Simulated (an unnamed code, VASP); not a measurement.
# Cross-check of AlInP2 between VASP and the unnamed code, part 2 of 2

Aim: how closely do two programs agree when they are given the same cell, functional and k mesh? Of the first pair: The structure shown is the start of the unnamed-code relaxation below; VASP solves that cell, so the two are compared at the walk's first step.

VASP 6.6.1 and the unnamed code.

So far: Set-up; the unnamed code: relaxation, LDA.

### Step 3. VASP: single point, LDA, start cell, pair 1

Level of this step: LDA; plane waves and PAW (Al, P, In_d) (VASP).

The same cell, functional (in two slightly different forms), mesh and smearing now go to VASP, with its own data sets.

Lines of VASP's logs that name or quote its potential files are left out.

Contents of INCAR:

```
SYSTEM = AlInP2
PREC = Accurate
ENCUT = 400
EDIFF = 1E-06
NELM = 120
ISMEAR = -1
SIGMA = 0.02
LREAL = .FALSE.
ALGO = Normal
GGA = PW92
NBANDS = 68
LORBIT = 11
LWAVE = .FALSE.
LCHARG = .FALSE.
ISIF = 2
LASPH = .TRUE.
GGA_COMPAT = .FALSE.
EFERMI = MIDGAP
KPAR = 4
```

Contents of POSCAR:

```
AlInP2
1.0
    3.8544390000      0.0000000000      0.0000000000
    0.0000000000      3.8544390000      0.0000000000
    0.0000000000      0.0000000000     23.5260000000
Al P In
4 8 4
Direct
    0.0000000000      0.0000000000      0.0000000000
    0.5000000000      0.5000000000      0.1158505483
    0.0000000000      0.0000000000      0.2317010967
    0.5000000000      0.5000000000      0.3475516450
    0.5000000000      0.0000000000      0.0579252742
    0.0000000000      0.5000000000      0.1737758225
    0.5000000000      0.0000000000      0.2896263708
    0.0000000000      0.5000000000      0.4054769192
    0.5000000000      0.0000000000      0.5304769192
    0.0000000000      0.5000000000      0.6646263708
    0.5000000000      0.0000000000      0.7987758225
    0.0000000000      0.5000000000      0.9329252742
    0.0000000000      0.0000000000      0.4634021933
    0.5000000000      0.5000000000      0.5975516450
    0.0000000000      0.0000000000      0.7317010967
    0.5000000000      0.5000000000      0.8658505483
```

Contents of KPOINTS:

```
Automatic mesh
0
Gamma
6 6 1
0 0 0
```

The projector-augmented-wave data sets are Al, P and In_d (LDA family, release 64).

Run with:

```sh
> mpirun -np 4 vasp_std
```

Numbers of over 12 decimals in the logs are rounded to 6 here.

The log of the run:

```text
[banner, memory and clock lines left out]
running    4 mpi-ranks, on    1 nodes
 distrk:  each k-point on    1 cores,    4 groups
 distr:  one band on    1 cores,    1 groups

 POSCAR found type information on POSCAR AlP In
 POSCAR found :  3 types and      16 ions
|                                                                             |
|               ----> ADVICE to this user running VASP <----                  |
|                                                                             |
|     You enforced a specific xc type in the INCAR file but a different       |
|     [... a line on the potential file left out ...]
|     I HOPE YOU KNOW WHAT YOU ARE DOING!                                     |
|                                                                             |

 LDA part: xc-table for (Slater(with rela. corr.)+PW92), standard interpolation
 POSCAR, INCAR and KPOINTS ok, starting setup
 FFT: planning ... GRIDC
 FFT: planning ... GRID_SOFT
 FFT: planning ... GRID
 WAVECAR not read
 entering main loop
       N       E                     dE             d eps       ncg     rms          rms(c)
DAV:   1     0.806765060266E+03    0.80677E+03   -0.37017E+04  2176   0.129E+03
DAV:   2     0.423035821733E+02   -0.76446E+03   -0.72872E+03  2216   0.341E+02
DAV:   3    -0.789095356422E+02   -0.12121E+03   -0.11564E+03  2668   0.157E+02
DAV:   4    -0.867062213215E+02   -0.77967E+01   -0.77411E+01  2800   0.383E+01
DAV:   5    -0.870588852449E+02   -0.35266E+00   -0.35226E+00  3336   0.819E+00    0.168E+01
DAV:   6    -0.837981410664E+02    0.32607E+01   -0.61565E+00  3048   0.173E+01    0.972E+00
DAV:   7    -0.833940837413E+02    0.40406E+00   -0.33111E+00  3368   0.655E+00    0.292E+00
DAV:   8    -0.833321582541E+02    0.61925E-01   -0.59214E-01  3176   0.471E+00    0.198E+00
DAV:   9    -0.833317006382E+02    0.45762E-03   -0.47181E-02  3136   0.204E+00    0.728E-01
DAV:  10    -0.833297287994E+02    0.19718E-02   -0.83674E-03  3172   0.809E-01    0.179E-01
DAV:  11    -0.833296836410E+02    0.45158E-04   -0.10905E-03  3056   0.146E-01    0.139E-01
DAV:  12    -0.833296360471E+02    0.47594E-04   -0.30550E-04  3220   0.719E-02    0.108E-01
DAV:  13    -0.833296301050E+02    0.59421E-05   -0.36668E-05  3004   0.279E-02    0.334E-02
DAV:  14    -0.833296298332E+02    0.27181E-06   -0.84991E-06  2692   0.154E-02
   1 F= -.83329630E+02 E0= -.83329630E+02  d E =-.153712E-07
```

Parts of OUTCAR (step 3):

```text
ion  position               nearest neighbor table
   1  0.000  0.000  0.000-   5 2.36   5 2.36  12 2.49  12 2.49
   2  0.500  0.500  0.116-   5 2.36   5 2.36   6 2.36   6 2.36
   3  0.000  0.000  0.232-   7 2.36   7 2.36   6 2.36   6 2.36
   4  0.500  0.500  0.348-   8 2.36   8 2.36   7 2.36   7 2.36
   5  0.500  0.000  0.058-   2 2.36   2 2.36   1 2.36   1 2.36
   6  0.000  0.500  0.174-   2 2.36   2 2.36   3 2.36   3 2.36
   7  0.500  0.000  0.290-   3 2.36   3 2.36   4 2.36   4 2.36
   8  0.000  0.500  0.405-  13 2.36  13 2.36   4 2.36   4 2.36
   9  0.500  0.000  0.530-  14 2.49  14 2.49  13 2.49  13 2.49
  10  0.000  0.500  0.665-  14 2.49  14 2.49  15 2.49  15 2.49
  11  0.500  0.000  0.799-  15 2.49  15 2.49  16 2.49  16 2.49
  12  0.000  0.500  0.933-   1 2.49   1 2.49  16 2.49  16 2.49
  13  0.000  0.000  0.463-   8 2.36   8 2.36   9 2.49   9 2.49
  14  0.500  0.500  0.598-  10 2.49  10 2.49   9 2.49   9 2.49
  15  0.000  0.000  0.732-  11 2.49  11 2.49  10 2.49  10 2.49
  16  0.500  0.500  0.866-  11 2.49  11 2.49  12 2.49  12 2.49

  LATTYP: Found a simple tetragonal cell.
 ALAT       =     3.8544390000
 C/A-ratio  =     6.1036119653

 Subroutine GETGRP returns: Found  4 space group operations
 (whereof  4 operations were pure point group operations)

The static configuration has the point symmetry C_2v.

 Found     16 irreducible k-points:

   k-points           NKPTS =     16   k-points in BZ     NKDIM =     16   number of bands    NBANDS=     68

   dimension x,y,z NGX =    28 NGY =   28 NGZ =  160
   dimension x,y,z NGXF=    56 NGYF=   56 NGZF=  320

   ENCUT  =  400.0 eV  29.40 Ry    5.42 a.u.   6.29  6.29 38.36*2*pi/ulx,y,z

   NELECT =     104.0000    total number of electrons

 k-points in reciprocal lattice and weights: Automatic mesh
   0.00000000  0.00000000  0.00000000       0.028
   0.16666667  0.00000000  0.00000000       0.056
   0.00000000  0.16666667  0.00000000       0.056
   0.33333333  0.00000000  0.00000000       0.056
   0.00000000  0.33333333  0.00000000       0.056
   0.50000000  0.00000000  0.00000000       0.028
   0.00000000  0.50000000  0.00000000       0.028
   0.16666667  0.16666667  0.00000000       0.111
   0.33333333  0.16666667  0.00000000       0.111
[...]
-0.33333333  0.50000000  0.00000000       0.056
   0.50000000  0.50000000  0.00000000       0.028

 average (electrostatic) potential at core
       1 -73.0136       2 -73.0540       3 -73.0498       4 -73.0358       5 -83.5507
       6 -83.5292       7 -83.5228       8 -83.6936       9 -83.3907      10 -83.3835
      11 -83.3803      12 -83.2661      13 -94.9885      14 -94.7169      15 -94.7099
      16 -94.7033

 E-fermi :   6.0495

 k-point     1 :       0.0000    0.0000    0.0000
  band No.  band energies     occupation
    ...
     48       4.9006      2.00000
     49       5.1112      2.00000
     50       5.1471      2.00000
     51       5.7231      2.00000
     52       5.7382      2.00000
     53       6.3796      0.00000
     54       6.8956      0.00000
     55       6.9874      0.00000
     56       7.3323      0.00000
     57       7.4543      0.00000
    ...

 k-point     2 :       0.1667    0.0000    0.0000
  band No.  band energies     occupation
    ...
     48       4.7018      2.00000
     49       4.7235      2.00000
     50       4.7893      2.00000
     51       5.1601      2.00000
     52       5.6989      2.00000
     53       6.9122      0.00000
     54       7.5168      0.00000
     55       7.6502      0.00000
     56       7.8837      0.00000
     57       8.1948      0.00000
    ...

 k-point     3 :       0.0000    0.1667    0.0000
  band No.  band energies     occupation
    ...
     48       4.6936      2.00000
     49       4.7156      2.00000
     50       4.8104      2.00000
     51       5.1977      2.00000
     52       5.7148      2.00000
     53       6.8785      0.00000
     54       7.4384      0.00000
     55       7.6456      0.00000
     56       7.8513      0.00000
     57       8.2161      0.00000
    ...

  Total        6.6609813      8.7580490     -3.0795091      0.0000000      0.0000000      0.0000000
  in kB       30.5336240     40.1464832    -14.1163244      0.0000000      0.0000000      0.0000000
  external PRESSURE =      18.8545943 kB  Pullay stress =       0.0000000 kB

  energy-cutoff  :      400.00
  volume of cell :      349.52
      direct lattice vectors                 reciprocal lattice vectors
     3.854439000  0.000000000  0.000000000     0.259441127  0.000000000  0.000000000
     0.000000000  3.854439000  0.000000000     0.000000000  0.259441127  0.000000000
     0.000000000  0.000000000 23.526000000     0.000000000  0.000000000  0.042506163

 POSITION                                       TOTAL-FORCE (eV/Angst)
 -----------------------------------------------------------------------------------
      0.00000      0.00000      0.00000         0.000000      0.000000     -1.542538
      1.92722      1.92722      2.72550         0.000000      0.000000      0.013750
      0.00000      0.00000      5.45100         0.000000      0.000000      0.004516
      1.92722      1.92722      8.17650         0.000000      0.000000     -0.044092
      1.92722      0.00000      1.36275         0.000000      0.000000     -0.062912
      0.00000      1.92722      4.08825         0.000000      0.000000     -0.006013
      1.92722      0.00000      6.81375         0.000000      0.000000      0.011696
      0.00000      1.92722      9.53925         0.000000      0.000000     -1.831271
      1.92722      0.00000     12.48000         0.000000      0.000000      0.109618
      0.00000      1.92722     15.63600         0.000000      0.000000     -0.002289
      1.92722      0.00000     18.79200         0.000000      0.000000      0.002842
      0.00000      1.92722     21.94800         0.000000      0.000000      1.429494
      0.00000      0.00000     10.90200         0.000000      0.000000      1.857508
      1.92722      1.92722     14.05800         0.000000      0.000000     -0.005233
      0.00000      0.00000     17.21400         0.000000      0.000000      0.004910
      1.92722      1.92722     20.37000         0.000000      0.000000      0.060014
 -----------------------------------------------------------------------------------
    total drift:                                0.000000      0.000000      0.000592

  FREE ENERGIE OF THE ION-ELECTRON SYSTEM (eV)
  ---------------------------------------------------
  free  energy   TOTEN  =       -83.3296298332 eV

  energy  without entropy=      -83.3296298178  energy(sigma->0) =      -83.32962983

 total charge
# of ion       s       p       d       tot
------------------------------------------
    1        0.402   0.364   0.000   0.766
    2        0.404   0.395   0.000   0.799
    3        0.404   0.395   0.000   0.799
    4        0.405   0.395   0.000   0.800
    5        1.016   1.593   0.000   2.608
    6        1.015   1.597   0.000   2.612
    7        1.015   1.597   0.000   2.612
    8        1.020   1.608   0.000   2.628
    9        1.030   1.526   0.000   2.556
   10        1.032   1.521   0.000   2.553
   11        1.032   1.521   0.000   2.553
   12        1.026   1.512   0.000   2.537
   13        0.862   0.945   9.921  11.728
   14        0.850   0.841   9.907  11.598
   15        0.850   0.840   9.907  11.597
   16        0.849   0.839   9.906  11.595
--------------------------------------------------
tot         13.210  17.491  39.641  70.342

[... 3 further parts left out ...]
```

The run ends at a pressure of 1.89 GPa, with forces up to 1.9 eV/Å.

### Step 4. Differences

Known differences besides the potentials themselves: the cutoff is 420 eV in the unnamed code and 400 eV in VASP; VASP's log shows a relativistic correction to its local exchange, the unnamed code's none. Total energies have different zeros and are not compared.

Forces on 8 of the 16 atoms, those with the largest forces and the largest differences (eV/Å; atoms numbered as in POSCAR):

| atom | unnamed code x, y, z | VASP x, y, z |
| --- | --- | --- |
| Al1 | 0.000, 0.000, -1.543 | 0.000, 0.000, -1.543 |
| Al4 | 0.000, 0.000, -0.042 | 0.000, 0.000, -0.044 |
| P5 | 0.000, 0.000, -0.062 | 0.000, 0.000, -0.063 |
| P8 | 0.000, 0.000, -1.837 | 0.000, 0.000, -1.831 |
| P9 | 0.000, 0.000, 0.109 | 0.000, 0.000, 0.110 |
| P12 | 0.000, 0.000, 1.429 | 0.000, 0.000, 1.429 |
| In13 | 0.000, 0.000, 1.863 | 0.000, 0.000, 1.858 |
| In16 | 0.000, 0.000, 0.059 | 0.000, 0.000, 0.060 |

The forces differ by 1.3 meV/Å r.m.s., which is 0.3 % of the r.m.s. force of 0.484 eV/Å (both taken over all components).

### Step 5. The unnamed code: relaxation, LDA

This run makes the geometry at which the two programs are then compared. The cell compared in this pair holds 345.65 Å³, against 349.52 Å³ for the pair before.

The structure compared here is the end of the unnamed-code relaxation.

This is the run of step 2 again, met here at its other cell.

### Step 6. VASP: single point, LDA, cell relaxed in part, pair 2

The same cell, functional (in two slightly different forms), mesh and smearing now go to VASP, with its own data sets.

Changes to INCAR since step 3:

```diff
@@ -2,3 +2,3 @@
 PREC = Accurate
-ENCUT = 400
+ENCUT = 500
 EDIFF = 1E-06
```

Contents of POSCAR:

```
AlInP2
1.0
    3.8544390642      0.0000000000      0.0000000000
    0.0000000000      3.8544390642      0.0000000000
    0.0000000000      0.0000000000     23.2654946765
Al P In
4 8 4
Direct
    0.0000000000      0.0000000000      0.9946506451
    0.5000000000      0.5000000000      0.1110338216
    0.0000000000      0.0000000000      0.2273698392
    0.5000000000      0.5000000000      0.3437530156
    0.5000000000      0.0000000000      0.0528574374
    0.0000000000      0.5000000000      0.1692018304
    0.5000000000      0.0000000000      0.2855462233
    0.0000000000      0.5000000000      0.4009408970
    0.5000000000      0.0000000000      0.5353643740
    0.0000000000      0.5000000000      0.6692018304
    0.5000000000      0.0000000000      0.8030392866
    0.0000000000      0.5000000000      0.9374627636
    0.0000000000      0.0000000000      0.4685292828
    0.5000000000      0.5000000000      0.6022791170
    0.0000000000      0.0000000000      0.7361245437
    0.5000000000      0.5000000000      0.8698743780
```

KPOINTS is that of step 3.

Run with:

```sh
> mpirun -np 4 vasp_std
```

The log of the run:

```text
[banner, memory and clock lines left out]
running    4 mpi-ranks, on    1 nodes
[...]
[... a notice as in an earlier step ...]

 LDA part: xc-table for (Slater(with rela. corr.)+PW92), standard interpolation
 POSCAR, INCAR and KPOINTS ok, starting setup
[...]
entering main loop
       N       E                     dE             d eps       ncg     rms          rms(c)
DAV:   1     0.897849891833E+03    0.89785E+03   -0.41957E+04  1360   0.152E+03
DAV:   2     0.651988986660E+02   -0.83265E+03   -0.79555E+03  1376   0.386E+02
DAV:   3    -0.774058891225E+02   -0.14260E+03   -0.13491E+03  1596   0.171E+02
DAV:   4    -0.870742126521E+02   -0.96683E+01   -0.95715E+01  1728   0.430E+01
[...]
DAV:  12    -0.837437544222E+02    0.14532E-05   -0.29989E-04  1908   0.907E-02    0.258E-02
DAV:  13    -0.837437528367E+02    0.15855E-05   -0.27892E-05  2000   0.302E-02    0.204E-02
DAV:  14    -0.837437533608E+02   -0.52415E-06   -0.71247E-06  1416   0.113E-02
   1 F= -.83743753E+02 E0= -.83743753E+02  d E =-.409002E-11
```

OUTCAR, selected parts (step 6):

```text
  Total        8.2944135      8.2944135      0.0026488      0.0000000      0.0000000      0.0000000
  in kB       38.4469244     38.4469244      0.0122781      0.0000000      0.0000000      0.0000000
  external PRESSURE =      25.6353757 kB  Pullay stress =       0.0000000 kB

 POSITION                                       TOTAL-FORCE (eV/Angst)
 -----------------------------------------------------------------------------------
      0.00000      0.00000     23.14104         0.000000      0.000000      0.001360
      1.92722      1.92722      2.58326         0.000000      0.000000      0.001274
      0.00000      0.00000      5.28987         0.000000      0.000000     -0.001274
      1.92722      1.92722      7.99758         0.000000      0.000000     -0.001360
      1.92722      0.00000      1.22975         0.000000      0.000000     -0.000998
      0.00000      1.92722      3.93656         0.000000      0.000000     -0.000000
      1.92722      0.00000      6.64337         0.000000      0.000000      0.000998
      0.00000      1.92722      9.32809         0.000000      0.000000      0.001539
      1.92722      0.00000     12.45552         0.000000      0.000000      0.000687
      0.00000      1.92722     15.56931         0.000000      0.000000     -0.000000
      1.92722      0.00000     18.68311         0.000000      0.000000     -0.000687
      0.00000      1.92722     21.81053         0.000000      0.000000     -0.001539
      0.00000      0.00000     10.90057         0.000000      0.000000     -0.001531
      1.92722      1.92722     14.01232         0.000000      0.000000     -0.001186
      0.00000      0.00000     17.12630         0.000000      0.000000      0.001186
      1.92722      1.92722     20.23806         0.000000      0.000000      0.001531
 -----------------------------------------------------------------------------------
    total drift:                                0.000000      0.000000     -0.000029

  FREE ENERGIE OF THE ION-ELECTRON SYSTEM (eV)
  ---------------------------------------------------
  free  energy   TOTEN  =       -83.7437533608 eV

  energy  without entropy=      -83.7437533608  energy(sigma->0) =      -83.74375336

[... 3 further parts left out ...]
[key lines of the parts left out:]
E-fermi :   6.1279
```

The run ends at a pressure of 2.56 GPa, with forces up to 0.0015 eV/Å.

### Step 7. Side by side

What differs besides the data sets and the points named for the pairs above, as far as they apply: the cutoff is 420 eV in the unnamed code and 500 eV in VASP; the unnamed code's pressure holds a Pulay correction, VASP's none. Total energies have different zeros and are not compared.

Compared:

| quantity | unnamed code | VASP | difference |
| --- | --- | --- | --- |
| pressure (GPa) | 2.56 | 2.56 | 0.00 |
| gap on the k mesh (eV) | 0.972 | 0.972 | 0.000 |

A gap on the mesh is an upper bound, since the band edges may lie between its points.

### Step 8. Summary of results

| Property | Result |
| --- | --- |
| r.m.s. force difference (single point, LDA, start cell, pair 1) | 0.27 % of the r.m.s. force |
| difference in gap on the k mesh (single point, LDA, cell relaxed in part, pair 2) | -3.6e-4 eV |

The r.m.s. force difference is 0.27 % of the r.m.s. force (single point, LDA, start cell, pair 1), within the 3 % picked in this series as the mark of a large difference. How closely two codes agree says nothing of how well the functional describes the real material.

[Lines on the potential files, build, host, timing and source positions are cut from VASP's logs without a mark.]

[Logs are printed without paths, hosts, clocks, repeated set-up lines and the standing remarks that a program may print on its own settings, such as how far it seeks lower states.]

[Hosts, paths, dates, database ids (printed as entryN), source tags and the programs' standing remarks are cut or masked in the printed files.]

[VASP runs that did not converge can be left out without a line of their own.]
